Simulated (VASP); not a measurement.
Given:

```xyz
8
Lattice="11.5709 0.0000 0.0000 0.0000 4.0190 0.0000 0.0000 0.0000 4.6040" Properties=species:S:1:pos:R:3 pbc="T T T"
Sn     7.1928     1.0047     1.7014
Sn     4.3781     3.0142     2.9026
Sn    10.1635     3.0142     4.0033
Sn     1.4074     1.0047     0.6006
S      4.0209     1.0047     0.0488
S      7.5500     3.0142     4.5552
S      1.7646     3.0142     2.3508
S      9.8063     1.0047     2.2532
```

Method: LDA (Ceperley-Alder, Perdew-Zunger), VASP's LDA PAW potentials (set 64) (plane waves; VASP 6.6.1). Numerical set-up: 300 eV cut-off, 2×4×4 Γ-centred mesh, Fermi-Dirac smearing of 0.050 eV, potentials Sn_d S.

At this cut-off the stress carries a Pulay error, which pulls relaxed volumes low.

### Question
Give the stress tensor in GPa (positive for a compressed cell).

### Answer

```
-5.26   0.00   0.00
 0.00  -5.25   0.00
 0.00   0.00  -5.81
```
The pressure is its mean diagonal, -5.44 GPa.

The structure comes from a computed database's SnS entry; how it stands against other phases isn't given here. The cell was not relaxed at this level.
